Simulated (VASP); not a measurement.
Method: r2SCAN meta-GGA, VASP's PBE PAW potentials (set 64) (plane waves; VASP).

Gaps are without spin-orbit coupling.

Task: Order these relaxed crystals by band gap, smallest first: RhI3, C2/m (12); BeBr2, Ibam (72); ZrPbO3, Pm-3m (221); Sb2Os, Pnnm (58).

Result: Sb2Os, Pnnm (58) (0.49 eV), RhI3, C2/m (12) (1.26 eV), ZrPbO3, Pm-3m (221) (2.84 eV), BeBr2, Ibam (72) (5.99 eV)
